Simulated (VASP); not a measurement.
Level of theory: LDA (Ceperley-Alder, Perdew-Zunger), VASP's LDA PAW potentials (set 64) (plane waves; VASP).

The input files of a VASP run:

File KPOINTS:
```
kpoints
0
G
5 5 8
```

**POSCAR**
```
IrO2
1
    4.5000000000     0.0000000000     0.0000000000
    0.0000000000     4.5000000000     0.0000000000
    0.0000000000     0.0000000000     3.1500000000
Ir O
2 4
Direct
  0.0000000000   0.0000000000   0.0000000000
  0.5000000000   0.5000000000   0.5000000000
  0.3080000000   0.3080000000   0.0000000000
  0.8080000000   0.1920000000   0.5000000000
  0.1920000000   0.8080000000   0.5000000000
  0.6920000000   0.6920000000   0.0000000000
```

INCAR:
```
ALGO = Normal
EDIFF = 1E-6
ENCUT = 400
ISIF = 2
ISMEAR = -1
LASPH = .TRUE.
LCHARG = .FALSE.
LMAXMIX = 6
LREAL = .FALSE.
LWAVE = .FALSE.
NELM = 100
PREC = Accurate
SIGMA = 0.05
SYSTEM = IrO2
```

POTCAR, in this order: Ir O (LDA.64 set). Program: vasp_std.

The run wrote:

**OUTCAR**
```
 ion  position               nearest neighbor table
   1  0.000  0.000  0.000-   3 1.96   6 1.96   5 1.99   4 1.99   4 1.99   5 1.99
   2  0.500  0.500  0.500-   4 1.96   5 1.96   3 1.99   6 1.99   3 1.99   6 1.99
   3  0.308  0.308  0.000-   1 1.96   2 1.99   2 1.99
   4  0.808  0.192  0.500-   2 1.96   1 1.99   1 1.99
   5  0.192  0.808  0.500-   2 1.96   1 1.99   1 1.99
   6  0.692  0.692  0.000-   1 1.96   2 1.99   2 1.99
  LATTYP: Found a simple tetragonal cell.
 ALAT       =     4.5000000000
 C/A-ratio  =     0.7000000000
 Subroutine PRICEL returns:
 Original cell was already a primitive cell.
 Subroutine GETGRP returns: Found 16 space group operations
The static configuration has the point symmetry D_2h.
 The point group associated with its full space group is D_4h.
The dynamic configuration has the point symmetry D_2h.
 Subroutine INISYM returns: Found 16 space group operations
 Subroutine IBZKPT returns following result:
 Found     30 irreducible k-points:

 Following reciprocal coordinates:
            Coordinates               Weight
  0.000000  0.000000  0.000000      1.000000
  0.200000  0.000000  0.000000      4.000000
  0.400000  0.000000  0.000000      4.000000
  0.200000  0.200000  0.000000      4.000000
  0.400000  0.200000  0.000000      8.000000
  0.400000  0.400000  0.000000      4.000000
  0.000000  0.000000  0.125000      2.000000
  0.200000  0.000000  0.125000      8.000000
  0.400000  0.000000  0.125000      8.000000
  0.200000  0.200000  0.125000      8.000000
  0.400000  0.200000  0.125000     16.000000
  0.400000  0.400000  0.125000      8.000000
  0.000000  0.000000  0.250000      2.000000
  0.200000  0.000000  0.250000      8.000000
  0.400000  0.000000  0.250000      8.000000
  0.200000  0.200000  0.250000      8.000000
  0.400000  0.200000  0.250000     16.000000
  0.400000  0.400000  0.250000      8.000000
  0.000000  0.000000  0.375000      2.000000
  0.200000  0.000000  0.375000      8.000000
  0.400000  0.000000  0.375000      8.000000
  0.200000  0.200000  0.375000      8.000000
  0.400000  0.200000  0.375000     16.000000
  0.400000  0.400000  0.375000      8.000000
  0.000000  0.000000  0.500000      1.000000
  0.200000  0.000000  0.500000      4.000000
  0.400000  0.000000  0.500000      4.000000
  0.200000  0.200000  0.500000      4.000000
  0.400000  0.200000  0.500000      8.000000
  0.400000  0.400000  0.500000      4.000000
   k-points           NKPTS =     30   k-points in BZ     NKDIM =     30   number of bands    NBANDS=     25
   number of dos      NEDOS =    301   number of ions     NIONS =      6
   total plane-waves  NPLWV =  21600
   dimension x,y,z NGX =    30 NGY =   30 NGZ =   24
   dimension x,y,z NGXF=    60 NGYF=   60 NGZF=   48
   ions per type =               2   4
   PREC   = accura    normal or accurate (medium, high low for compatibility)
   ISTART =      0    job   : 0-new  1-cont  2-samecut
   ICHARG =      2    charge: 1-file 2-atom 10-const
   ISPIN  =      1    spin polarized calculation?
   LNONCOLLINEAR =      F non collinear calculations
   LSORBIT =      F    spin-orbit coupling
   INIWAV =      1    electr: 0-lowe 1-rand  2-diag
   ENCUT  =  400.0 eV  29.40 Ry    5.42 a.u.   7.34  7.34  5.14*2*pi/ulx,y,z
   NELM   =    100;   NELMIN=  2; NELMDL= -5     # of ELM steps
   EDIFF  = 0.1E-05   stopping-criterion for ELM
   LREAL  =      F    real-space projection
   NLSPLINE    = F    spline interpolate recip. space projectors
   LMAXMIX     =    6 max onsite mixed and CHGCAR
   VOSKOWN=      0    Vosko Wilk Nusair interpolation
   EDIFFG = 0.1E-04   stopping-criterion for IOM
   NSW    =      0    number of steps for IOM
   NBLOCK =      1;   KBLOCK =      1    inner block; outer block
...
```

OSZICAR:
```
       N       E                     dE             d eps       ncg     rms          rms(c)
DAV:   1     0.399840160424E+03    0.39984E+03   -0.18707E+04  1508   0.136E+03
DAV:   2    -0.463645175935E+01   -0.40448E+03   -0.39596E+03  1532   0.437E+02
DAV:   3    -0.548156508002E+02   -0.50179E+02   -0.49130E+02  2221   0.147E+02
DAV:   4    -0.565071432764E+02   -0.16915E+01   -0.16819E+01  1846   0.273E+01
DAV:   5    -0.565575956477E+02   -0.50452E-01   -0.50377E-01  2054   0.483E+00    0.516E+01
DAV:   6    -0.497410552801E+02    0.68165E+01   -0.47708E+01  2259   0.619E+01    0.229E+01
DAV:   7    -0.490378805806E+02    0.70317E+00   -0.62042E+00  2265   0.291E+01    0.150E+01
DAV:   8    -0.488639521023E+02    0.17393E+00   -0.62118E-01  2402   0.895E+00    0.852E-01
DAV:   9    -0.488609457562E+02    0.30063E-02   -0.31403E-02  1791   0.129E+00    0.462E-01
DAV:  10    -0.488591813931E+02    0.17644E-02   -0.59372E-03  2139   0.922E-01    0.132E-01
DAV:  11    -0.488590237504E+02    0.15764E-03   -0.11602E-03  1794   0.237E-01    0.388E-02
DAV:  12    -0.488590153352E+02    0.84152E-05   -0.60011E-05  2231   0.110E-01    0.320E-02
DAV:  13    -0.488590140372E+02    0.12980E-05   -0.11757E-05  1804   0.252E-02    0.342E-03
DAV:  14    -0.488590140474E+02   -0.10212E-07   -0.34247E-07  1047   0.541E-03
   1 F= -.48859014E+02 E0= -.48844492E+02  d E =-.290436E-01
```

### OUTCAR
```
------------------------ aborting loop because EDIFF is reached ----------------------------------------
  FORCE on cell =-STRESS in cart. coord.  units (eV):
  Direction    XX          YY          ZZ          XY          YZ          ZX
  --------------------------------------------------------------------------------------
  Total       -5.1019380     -5.1019380     -4.6320963     -0.0000000      0.0000000      0.0000000
  in kB     -128.1475118   -128.1475118   -116.3463021     -0.0000000      0.0000000      0.0000000
  external PRESSURE =    -124.2137752 kB  Pullay stress =       0.0000000 kB
  volume of cell :       63.79
      direct lattice vectors                 reciprocal lattice vectors
     4.500000000  0.000000000  0.000000000     0.222222222  0.000000000  0.000000000
     0.000000000  4.500000000  0.000000000     0.000000000  0.222222222  0.000000000
     0.000000000  0.000000000  3.150000000     0.000000000  0.000000000  0.317460317
  FREE ENERGIE OF THE ION-ELECTRON SYSTEM (eV)
  ---------------------------------------------------
  free  energy   TOTEN  =       -48.8590140474 eV

  energy  without entropy=      -48.8299704252  energy(sigma->0) =      -48.84449224
```
(Selected blocks of OUTCAR.)

At this cut-off the stress carries a Pulay error, which pulls relaxed volumes low.

The structure is a typed IrO2 crystal (P4_2/mnm). The cell was not relaxed at this level. The run is one of a series of settings (GGA removed, POTCAR Ir O (LDA.64 set) against the base run), some of them coarse on purpose.
